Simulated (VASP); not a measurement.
Computed with PBEsol GGA, VASP's PBE PAW potentials (set 64) (plane waves; VASP).

Gaps are without spin-orbit coupling.

Task: Order these relaxed crystals by band gap, smallest first: AlN, Fm-3m (225); PbS, Cmcm (63); MgZnS2, P-4m2 (115); BP, F-43m (216).

Result: PbS, Cmcm (63) (0.98 eV), BP, F-43m (216) (1.11 eV), MgZnS2, P-4m2 (115) (2.55 eV), AlN, Fm-3m (225) (4.54 eV)
